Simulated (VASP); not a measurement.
Level of theory: PBE GGA, VASP's PBE PAW potentials (set 64) (plane waves; VASP).

A VASP calculation is set up with these files.

**KPOINTS**
```
Regular mesh
0
G
  7 7 7
```

**POSCAR**
```
CdSe
4.2779960
  0.0000000000   0.7071067855   0.7071067855
  0.7071067855   0.0000000000   0.7071067855
  0.7071067855   0.7071067855   0.0000000000
Cd Se
1 1
Cart
  0.0000000000   0.0000000000   0.0000000000
  0.3535533928   0.3535533928   0.3535533928
```

### INCAR
```
SYSTEM = CdSe
PREC = Accurate; ENCUT = 400; LREAL = F
LASPH = T; NELECT = 18.02
EDIFF = 1E-6; NELM = 100; ALGO = Normal
LMAXMIX = 4
ISMEAR = 0; SIGMA = 0.05
GGA = PE
ISIF = 2
LWAVE = F; LCHARG = F
```

POTCAR, in this order: Cd Se (PBE.64 set). Program: vasp_std.

The resulting files:

**OSZICAR**
```
       N       E                     dE             d eps       ncg     rms          rms(c)
DAV:   1     0.955777606580E+02    0.95578E+02   -0.79550E+03   528   0.101E+03
DAV:   2    -0.202019961878E+01   -0.97598E+02   -0.93981E+02   595   0.273E+02
DAV:   3    -0.575338256617E+01   -0.37332E+01   -0.37258E+01   590   0.560E+01
DAV:   4    -0.577117385487E+01   -0.17791E-01   -0.17790E-01   610   0.377E+00
DAV:   5    -0.577127860276E+01   -0.10475E-03   -0.10475E-03   575   0.259E-01    0.683E+00
DAV:   6    -0.541429736580E+01    0.35698E+00   -0.66799E-01   698   0.109E+01    0.524E+00
DAV:   7    -0.539183041370E+01    0.22467E-01   -0.17344E-01   570   0.317E+00    0.220E+00
DAV:   8    -0.539247917494E+01   -0.64876E-03   -0.16484E-02   540   0.193E+00    0.254E-01
DAV:   9    -0.539256376540E+01   -0.84590E-04   -0.21920E-03   595   0.729E-01    0.576E-02
DAV:  10    -0.539262228488E+01   -0.58519E-04   -0.24501E-04   555   0.237E-01    0.445E-02
DAV:  11    -0.539266387521E+01   -0.41590E-04   -0.69650E-05   530   0.662E-02    0.114E-02
DAV:  12    -0.539266393222E+01   -0.57007E-07   -0.62246E-06   620   0.383E-02
   1 F= -.53926639E+01 E0= -.53923756E+01  d E =-.576635E-03
```

OUTCAR:
```
------------------------ aborting loop because EDIFF is reached ----------------------------------------
  FORCE on cell =-STRESS in cart. coord.  units (eV):
  Direction    XX          YY          ZZ          XY          YZ          ZX
  --------------------------------------------------------------------------------------
  Total        1.5035997      1.5035997      1.5035997      0.0000000      0.0000000      0.0000000
  in kB       43.5147677     43.5147677     43.5147677      0.0000000      0.0000000      0.0000000
  external PRESSURE =      43.5147677 kB  Pullay stress =       0.0000000 kB
  volume of cell :       55.36
      direct lattice vectors                 reciprocal lattice vectors
     0.000000000  3.025000000  3.025000000    -0.165289256  0.165289256  0.165289256
     3.025000000  0.000000000  3.025000000     0.165289256 -0.165289256  0.165289256
     3.025000000  3.025000000  0.000000000     0.165289256  0.165289256 -0.165289256
  FREE ENERGIE OF THE ION-ELECTRON SYSTEM (eV)
  ---------------------------------------------------
  free  energy   TOTEN  =        -5.3926639322 eV

  energy  without entropy=       -5.3920872977  energy(sigma->0) =       -5.39237561
```
(Selected blocks of OUTCAR.)

The cell is charged, with a uniform compensating background.

The compound is CdSe in the zinc blende structure, whereas wurtzite is the usual form. The cell was not relaxed at this level. The run is one of a series of settings (NELECT = 18.02 against the base run), some of them coarse on purpose.
